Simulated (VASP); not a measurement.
A neutral As vacancy in GaAs (zinc blende) against the size of the supercell and its k-mesh, ions relaxed at a fixed lattice constant. The relaxed cells keep the vacancy's tetrahedral symmetry, so a Jahn–Teller distortion that could lower the energy isn't included. The 1×1×1 meshes are far from converged, as the host energies show. The denser meshes aren't fully converged either, so the differences between their rows mix the effects of cell size and k-mesh. The chemical potential of As still has to be added. These are PBE GGA, VASP's PBE PAW potentials (set 64) (plane waves; VASP) values and carry that method's errors.

Cells with an even electron count and no magnetic element ran without spin.

```tsv
perfect cell and k-mesh	host energy (eV/atom)	E(vacancy cell) − E(host cell) (eV)
16 atoms, 1×1×1	-2.9684	0.75
16 atoms, 3×3×3	-4.1317	7.39
54 atoms, 1×1×1	-3.8625	4.89
54 atoms, 2×2×2	-4.1326	7.61
64 atoms, 1×1×1	-4.0472	…
64 atoms, 2×2×2	-4.1413	…
```

Problem. Complete the blanks.

Solution. 
- 64 atoms, 2×2×2, E(vacancy cell) − E(host cell) (eV): 7.85
- 64 atoms, 1×1×1, E(vacancy cell) − E(host cell) (eV): 6.07

Runs of the series that failed, ran out of time, didn't relax or are held back are left out.
